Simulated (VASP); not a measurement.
# MnAu (P1) in VASP: single point with PBE

Aim: the single point of MnAu with PBE.

Everything below comes from runs of VASP 6.6.1. Logs are shortened: lines on timing, memory, paths and dates and some standing lists are left out, and cuts for length are marked.

## (1) The cell of the first run

The typed cell holds 4 atoms: a = 4.053 Å, b = 3.868 Å, c = 6.638 Å, α = 91.20°, β = 86.23°, γ = 121.32°.

## (2) Single point, PBE, collinear spin, antiferromagnetic start

Input file INCAR:

```
SYSTEM = MnAu
PREC = Accurate
ENCUT = 500
EDIFF = 1E-6
ISMEAR = -1
SIGMA = 0.15
LREAL = .FALSE.
LASPH = .TRUE.
NELM = 200
ALGO = Normal
ISIF = 2
LWAVE = .FALSE.
LCHARG = .FALSE.
ISPIN = 2
MAGMOM = 1 -1 5 -5
LORBIT = 11
LMAXMIX = 4
GGA = PE
NBANDS = 36
GGA_COMPAT = .FALSE.
```

Input file KPOINTS:

```
Automatic mesh
0
Gamma
  2 2 1
  0.5 0.5 0
```

Input file POSCAR:

```
MnAu
1.0
    4.0510950000      0.0089200000      0.1333810000
   -2.0178230000      3.2999820000     -0.0399610000
    0.2178110000      0.0504010000      6.6340800000
Au Mn
2 2
Direct
    1.0281140000      0.9208890000      0.1704110000
    1.3363920000      0.5751860000      0.6898850000
    0.9760700000      0.9288260000      0.5584080000
    1.2930210000      0.5726990000      1.0634340000
```

Potentials or basis: VASP PAW PBE potentials, release 64 (Au, Mn_pv).

Launch:

```sh
$ cat potpaw_PBE.64/Au/POTCAR potpaw_PBE.64/Mn_pv/POTCAR > POTCAR
$ mpirun -np 1 vasp_std > vasp.out
```

OUTCAR:

```text
SYSTEM = MnAu
   PREC = Accurate
   ENCUT = 500
   EDIFF = 1E-6
   ISMEAR = -1
   LREAL = .FALSE.
   LASPH = .TRUE.
   NELM = 200
   ISIF = 2
   ISPIN = 2
   LORBIT = 11
   GGA = PE

 ion  position               nearest neighbor table
   1  0.028  0.921  0.170-   4 2.20   4 2.27   3 2.57   4 2.69
   2  0.336  0.575  0.690-   3 2.33   3 2.33   4 2.47   3 2.66
   3  0.976  0.929  0.558-   2 2.33   2 2.33   1 2.57   2 2.66
   4  0.293  0.573  0.063-   1 2.20   1 2.27   2 2.47   1 2.69

  LATTYP: Found a triclinic cell.
 ALAT       =     4.0532999835
 B/A-ratio  =     2.3030582581
 C/A-ratio  =     0.9584315970
 COS(alpha) =     0.0065285686
 COS(beta)  =     0.5257712653
 COS(gamma) =     0.6028898741

  Lattice vectors:

 A1 = (   4.0510950000,   0.0089200000,   0.1333810000)
 A2 = (   5.8511070000,  -3.3414630000,  -6.4607380000)
 A3 = (   2.0332720000,   3.3089020000,   0.0934200000)

Analysis of symmetry for initial positions (statically):
=====================================================================
 Subroutine PRICEL returns:
 Original cell was already a primitive cell.

 Routine SETGRP: Setting up the symmetry group for a
 triclinic supercell.

 Subroutine GETGRP returns: Found  1 space group operations
 (whereof  1 operations were pure point group operations)
 out of a pool of  2 trial point group operations.

The static configuration has the point symmetry C_1 .

Analysis of symmetry for dynamics (positions and initial velocities):
=====================================================================
 Subroutine PRICEL returns:
 Original cell was already a primitive cell.

 Routine SETGRP: Setting up the symmetry group for a
 triclinic supercell.

 Subroutine GETGRP returns: Found  1 space group operations
 (whereof  1 operations were pure point group operations)
 out of a pool of  2 trial point group operations.

The dynamic configuration has the point symmetry C_1 .

Analysis of structural, dynamic, and magnetic symmetry:
=====================================================================
 Subroutine PRICEL returns:
 Original cell was already a primitive cell.

 Routine SETGRP: Setting up the symmetry group for a
 triclinic supercell.

 Subroutine GETGRP returns: Found  1 space group operations
 (whereof  1 operations were pure point group operations)
 out of a pool of  2 trial point group operations.

The overall configuration has the point symmetry C_1 .

 Subroutine INISYM returns: Found  1 space group operations
 (whereof  1 operations are pure point group operations),
 and found     1 'primitive' translations

----------------------------------------------------------------------------------------

                                     Primitive cell

  volume of cell :      88.7060

  direct lattice vectors                    reciprocal lattice vectors
     4.051095000  0.008920000  0.133381000     0.246819309  0.150809327 -0.009249346
    -2.017823000  3.299982000 -0.039961000    -0.000591318  0.302642778 -0.002279849
     0.217811000  0.050401000  6.634080000    -0.004965969 -0.001209089  0.150909031

  length of vectors
     4.053299984  3.868215059  6.637845986     0.289393806  0.302651943  0.150995557

  position of ions in fractional coordinates (direct lattice)
     0.028114000  0.920889000  0.170411000
     0.336392000  0.575186000  0.689885000
     0.976070000  0.928826000  0.558408000
     0.293021000  0.572699000  0.063434000

  ion indices of the primitive-cell ions
   primitive index   ion index
                 1           1
                 2           2
                 3           3
                 4           4

----------------------------------------------------------------------------------------

 KPOINTS: Automatic mesh

Automatic generation of k-mesh.
 Grid dimensions read from file:
 generate k-points for:    2    2    1

 Generating k-lattice:

  Cartesian coordinates                     Fractional coordinates (reciprocal lattice)
     0.123409654  0.075404664 -0.004624673     0.500000000  0.000000000  0.000000000
    -0.000295659  0.151321389 -0.001139925    -0.000000000  0.500000000  0.000000000
    -0.004965969 -0.001209089  0.150909031    -0.000000000 -0.000000000  1.000000000

  Length of vectors
     0.144696903  0.151325971  0.150995557

  Shift w.r.t. Gamma in fractional coordinates (k-lattice)
     0.500000000  0.500000000  0.000000000

 Subroutine IBZKPT returns following result:
 ===========================================

 Found      2 irreducible k-points:

 Following reciprocal coordinates:
            Coordinates               Weight
  0.250000  0.250000  0.000000      2.000000
 -0.250000  0.250000 -0.000000      2.000000
   k-points           NKPTS =      2   k-points in BZ     NKDIM =      2   number of bands    NBANDS=     36
   number of dos      NEDOS =    301   number of ions     NIONS =      4
   total plane-waves  NPLWV =  40320
   dimension x,y,z NGX =    30 NGY =   28 NGZ =   48
   dimension x,y,z NGXF=    60 NGYF=   56 NGZF=   96
   ions per type =               2   2
   NGX,Y,Z   is equivalent  to a cutoff of  12.30, 12.03, 12.02 a.u.
   NGXF,Y,Z  is equivalent  to a cutoff of  24.61, 24.07, 24.04 a.u.
 SYSTEM =  MnAu
   PREC   = accura    normal or accurate (medium, high low for compatibility)
   ISTART =      0    job   : 0-new  1-cont  2-samecut
   ICHARG =      2    charge: 1-file 2-atom 10-const
   ISPIN  =      2    spin polarized calculation?
   LNONCOLLINEAR =      F non collinear calculations
   LSORBIT =      F    spin-orbit coupling
   LASPH  =      T    aspherical Exc in radial PAW
   ENCUT  =  500.0 eV  36.75 Ry    6.06 a.u.   7.39  7.05 12.10*2*pi/ulx,y,z
   NELM   =    200;   NELMIN=  2; NELMDL= -5     # of ELM steps
   EDIFF  = 0.1E-05   stopping-criterion for ELM
   LREAL  =      F    real-space projection
   EDIFFG = 0.1E-04   stopping-criterion for IOM
   NSW    =      0    number of steps for IOM
   IBRION =     -1    ionic relax: 0-MD 1-quasi-New 2-CG
   NFREE  =      0    steps in history (QN), initial steepest desc. (CG)
   ISIF   =      2    stress and relaxation
   ISYM   =      2    0-nonsym 1-usesym 2-fastsym
   POTIM  = 0.5000    time-step for ionic-motion
   TEBEG  =    0.0;   TEEND  =   0.0 temperature during run
   PSTRESS=    0.0 pullay stress
   NELECT =      48.0000    total number of electrons
   NUPDOWN=      -1.0000    fix difference up-down
   EMIN   =  10.00;   EMAX   =-10.00  energy-range for DOS
   EFERMI =   0.00;   METHOD = LEGACY
   ISMEAR =    -1;   SIGMA  =   0.15  broadening in eV -4-tet -1-fermi 0-gaus
   EFERMI_NEDOS =   21; number of points for ismear=-14 and -15
   IALGO  =     38    algorithm
   IMIX   =      4    mixing-type and parameters
     AMIX     =   0.40;   BMIX     =  1.00
     AMIX_MAG =   1.60;   BMIX_MAG =  1.00
  volume/ion in A,a.u.               =      22.18       149.65
  Fermi-wavevector in a.u.,A,eV,Ry     =   1.334046  2.520982 24.214007  1.779679
  Thomas-Fermi vector in A             =   2.462858
   LORBIT       =     11    0 simple, 1 ext, 2 COOP (PROOUT), +10 PAW based schemes
   GGA     = PE    functional components
   LHFCALC =     F    Hartree Fock is set to
   AEXX    =    0.0000 exact exchange contribution
   IVDW    =     0    specifies the selected vdW correction
   LEPSILON=     F    determine dielectric tensor
   LRPA    =     F    only Hartree local field effects (RPA)
 spin polarized calculation
  energy-cutoff  :      500.00
  volume of cell :       88.71
 maximum number of plane-waves:      2259
 NGX is ok and might be reduce to    30
   NGX = 15   NGY = 15   NGZ = 25

 number of electron      48.0000014 magnetization      -0.0243683

 number of electron      48.0000013 magnetization       0.1515976

 Free energy of the ion-electron system (eV)
  ---------------------------------------------------
  ext. energy  EPLUGINS =         0.00000000
  ---------------------------------------------------
  free energy    TOTEN  =       -19.56117478 eV

  energy without entropy =      -19.31728372  energy(sigma->0) =      -19.43922925

 E-fermi :   5.3352     XC(G=0): -10.2791

 val. band max:        5.2695836162   @ k =   0.2500   0.2500   0.0000
 cond. band min:       5.5454770479   @ k =  -0.2500   0.2500  -0.0000
 fundamental gap:      0.2758934317
 Fermi energy:         5.3352375560

 spin component 1

 k-point     1 :       0.2500    0.2500    0.0000
  band No.  band energies     occupation
      1     -45.0537      1.00000
      2     -44.9711      1.00000
      3     -44.9295      1.00000
      4     -40.9964      1.00000
      5     -40.8385      1.00000
      6     -40.7458      1.00000
[... 28 lines left out ...]
     35      12.5741      0.00000
     36      16.3288      0.00000

 k-point     2 :      -0.2500    0.2500   -0.0000
  band No.  band energies     occupation
      1     -45.0558      1.00000
      2     -44.9688      1.00000
      3     -44.9293      1.00000
      4     -40.9966      1.00000
      5     -40.8370      1.00000
      6     -40.7456      1.00000
[... 28 lines left out ...]
     35      14.0994      0.00000
     36      15.1374      0.00000
 Fermi energy:         5.3352375560

 spin component 2

 k-point     1 :       0.2500    0.2500    0.0000
  band No.  band energies     occupation
      1     -44.8557      1.00000
      2     -44.8137      1.00000
      3     -44.7441      1.00000
      4     -40.9256      1.00000
      5     -40.8992      1.00000
      6     -40.7986      1.00000
[... 28 lines left out ...]
     35      12.6423      0.00000
     36      16.4041      0.00000

 k-point     2 :      -0.2500    0.2500   -0.0000
  band No.  band energies     occupation
      1     -44.8554      1.00000
      2     -44.8134      1.00000
      3     -44.7437      1.00000
      4     -40.9238      1.00000
      5     -40.9005      1.00000
      6     -40.7986      1.00000
[... 28 lines left out ...]
     35      14.2024      0.00000
     36      15.1143      0.00000

------------------------ aborting loop because EDIFF is reached ----------------------------------------

  FORCE on cell =-STRESS in cart. coord.  units (eV):
  Direction    XX          YY          ZZ          XY          YZ          ZX
  --------------------------------------------------------------------------------------
  -------------------------------------------------------------------------------------
  Total        6.3670326     11.1176583      9.2581592     -1.2305553      0.9508605     -3.3032886
  in kB      114.9991307    200.8032831    167.2176553    -22.2258617     17.1741126    -59.6628518
  external PRESSURE =     161.0066897 kB  Pullay stress =       0.0000000 kB

 VOLUME and BASIS-vectors are now :
 -----------------------------------------------------------------------------
  energy-cutoff  :      500.00
  volume of cell :       88.71
      direct lattice vectors                 reciprocal lattice vectors
     4.051095000  0.008920000  0.133381000     0.246819309  0.150809327 -0.009249346
    -2.017823000  3.299982000 -0.039961000    -0.000591318  0.302642778 -0.002279849
     0.217811000  0.050401000  6.634080000    -0.004965969 -0.001209089  0.150909031

 POSITION                                       TOTAL-FORCE (eV/Angst)
 -----------------------------------------------------------------------------------
     -1.70718      3.04776      1.09747        -3.168861     -0.844362      2.392291
      0.35240      1.93587      4.59864        -1.360405      0.868987      1.023929
      2.20157      3.10196      3.79760         1.547687     -0.924292     -1.575687
      0.04527      1.89571      0.43702         2.981578      0.899667     -1.840534
 -----------------------------------------------------------------------------------
    total drift:                               -0.000558     -0.000499      0.000418

  FREE ENERGIE OF THE ION-ELECTRON SYSTEM (eV)
  ---------------------------------------------------
  free  energy   TOTEN  =       -19.5611747847 eV

  energy  without entropy=      -19.3172837186  energy(sigma->0) =      -19.43922925

 total charge

# of ion       s       p       d       tot
------------------------------------------
    1        0.874   0.332   8.699   9.905
    2        0.853   0.317   8.683   9.852
    3        0.323   6.227   5.006  11.556
    4        0.346   6.263   5.083  11.692
--------------------------------------------------
tot          2.396  13.139  27.471  43.006

 magnetization (x)

# of ion       s       p       d       tot
------------------------------------------
    1        0.031  -0.015  -0.107  -0.091
    2       -0.034  -0.003   0.096   0.059
    3        0.042   0.025   3.814   3.882
    4       -0.032  -0.033  -3.667  -3.732
--------------------------------------------------
tot          0.006  -0.025   0.137   0.118
```

Run time: 29 s. Hardware: 1 thread of Intel Xeon 8481C, shared host; peak memory 0.22 GiB.

Results:

```
Free energy                                           : -19.5612 eV
Pressure                                              : 16.1 GPa
Largest force                                         : 4.059 eV/Å
Net moment                                            : 0.15 μB per cell
Site moments                                          : Au -0.09, +0.06; Mn +3.88, -3.73 μB
Valence electrons inside the program's atomic spheres : Au 9.90, 9.85; Mn 11.56, 11.69
```

Forces in eV/Å, atoms in the order of the input:
```
Au  -3.169 -0.844  2.392
Au  -1.360  0.869  1.024
Mn   1.548 -0.924 -1.576
Mn   2.982  0.900 -1.841
```

Stress tensor (GPa, compression positive):
```
11.50 -2.22 -5.97
-2.22 20.08  1.72
-5.97  1.72 16.72
```

Caveat: the k points lie up to 0.95 Å⁻¹ apart, too coarse for converged energies, forces and pressures; spin-orbit coupling is left out, which moves the levels of the heavy elements; forces of over 1 eV/Å act on the atoms, so gaps and moduli don't describe the material at rest.
